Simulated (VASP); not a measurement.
Data:

```xyz
2
Lattice="0.0000 3.1158 3.1158 3.1158 0.0000 3.1158 3.1158 3.1158 0.0000" Properties=species:S:1:pos:R:3 pbc="T T T"
Al     0.0000     0.0000     0.0000
Sb     1.5579     1.5579     1.5579
```

Computed with PBE GGA, VASP's PBE PAW potentials (set 64) (plane waves; VASP). Settings: 480 eV cut-off, 8×8×8 Γ-centred mesh, Gaussian smearing of 0.050 eV, potentials Al Sb.

Each relaxation starts from this cell; other phases were not tried.

The cell is relaxed at 2 GPa. What happens?

The volume per atom goes from 30.25 to 29.15 Å³ (-3.6 %), and the cell becomes a = b = c = 6.155 Å, α = β = γ = 90.00°, space group F-43m. The gap on the mesh goes from 1.22 to 1.23 eV, as the lowest conduction state on it moves from L to X. The true minimum can lie between mesh points near X, so the sign of so small a change is not settled.

The cell is relaxed at 20 GPa. What happens?

The volume per atom goes from 30.25 to 23.81 Å³ (-21.3 %), and the cell becomes a = b = c = 5.754 Å, α = β = γ = 90.00°, space group F-43m. The gap on the mesh goes from 1.22 to 0.77 eV.

Failed runs are left out, and for metals the shear rows, which the mesh's noise covers.

The compound is AlSb in the zinc blende structure.
